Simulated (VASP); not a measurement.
Data:

```
Pt
1.0
    0.00000     1.98298     1.95324
    1.98298     0.00000     1.95324
    1.98298     1.98298     0.00000
Pt
1
Direct
  0.00000   0.00000   0.00000
```

Calculation: PBE GGA, VASP's PBE PAW potentials (set 64) (plane waves; VASP). Settings: 480 eV cut-off, 14×14×14 Γ-centred mesh, first-order Methfessel-Paxton smearing of 0.10 eV, potentials Pt.

Unless said otherwise, spin-orbit coupling is left out, though it shifts the bands of the heavy elements here.

Question: Estimate the energy per atom (σ→0), pressure, band gap (on the k-mesh) with the smallest direct gap where there is one.

Answer: 
The band gap (on the k-mesh) is none (metal, semimetal or under 0.01 eV). The energy per atom (σ→0) comes out as -6101 meV/atom and the pressure is 4.07 GPa.

The absolute energy has meaning only against runs of the same code, potentials and settings.

The compound is Pt in the fcc structure. This cell was strained or had an atom moved on purpose.
